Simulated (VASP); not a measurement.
Runs of VASP 6.6.1 on PtF2. It takes space group R-3m (No. 166, trigonal). The conventional cell has a = 3.130 Å, b = 3.130 Å, c = 14.193 Å, α = 90.00°, β = 90.00°, γ = 120.00°. Pt (site symmetry -3m) has 6 F at 2.14 Å as nearest neighbours. F (site symmetry 3m) has 3 Pt at 2.14 Å as nearest neighbours. The cell was built by a generator and needn't be a form met in nature.

```csv
level,spin,U,fixed moment (μB),gap on the mesh (eV),pressure (GPa),moment (μB),largest force (eV/Å)
PBE+U,"collinear, ferromagnetic start",Pt d U = 6 eV,-,2.12,20.7,2.00,1.16
PBE,"collinear, zero start",-,-,none,24.3,0.00,1.10
PBE+U,"collinear, zero start",Pt d U = 6 eV,-,none,17.5,0.00,0.53
PBE+U,"collinear, ferromagnetic start",Pt d U = 6 eV,3,-,28.8,3.00,2.21
PBE+U,off,Pt d U = 6 eV,-,none,17.5,-,0.53
PBE,"collinear, ferromagnetic start",-,-,(b),25.6,2.00,(a)
PBE,"collinear, ferromagnetic start",-,0,-,24.3,0.00,1.10
```

Alike in all rows: task single point; potentials or basis VASP PAW PBE potentials, release 64 (Pt, F); cell as given; k mesh 7 × 7 × 7; cutoff (eV) 520; smearing gaussian 0.05 eV.

Task: Fill in the values left out.

Result: (a) 1.65; (b) 0.10.

Caveats: forces of over 1 eV/Å show positions far from the minimum, so gaps and moduli don't describe the material at rest (some runs); spin-orbit coupling is left out, which moves the levels of the heavy elements (some runs); an odd mesh through Γ misses points on the zone boundary, where band edges often lie (some runs); so large a pressure means that the cell lies far from this level's equilibrium, or that cutoff or potentials fall short (some runs); the total moment is fixed, so each spin has its own Fermi level (some runs); the moment is held away from its start (some runs); the pressure on the cell as given is tens of GPa (some runs).

A k mesh can miss the band edges, and the runs leave out spin-orbit coupling on Pt.

A gap of «none» marks a metal or a gap under the smearing width.

Wall time of the runs with 3 atoms in the input: PBE single point (3 runs), 2.7 to 3 min each; PBE+U single point (4 runs), 84 s to 4 min each. They ran on one MPI rank of AMD EPYC 7R43 (Zen 3). Launch command: `mpirun -np 1 vasp_std > vasp.out`. Each time covers all that its run computed. The hosts were shared with other jobs.
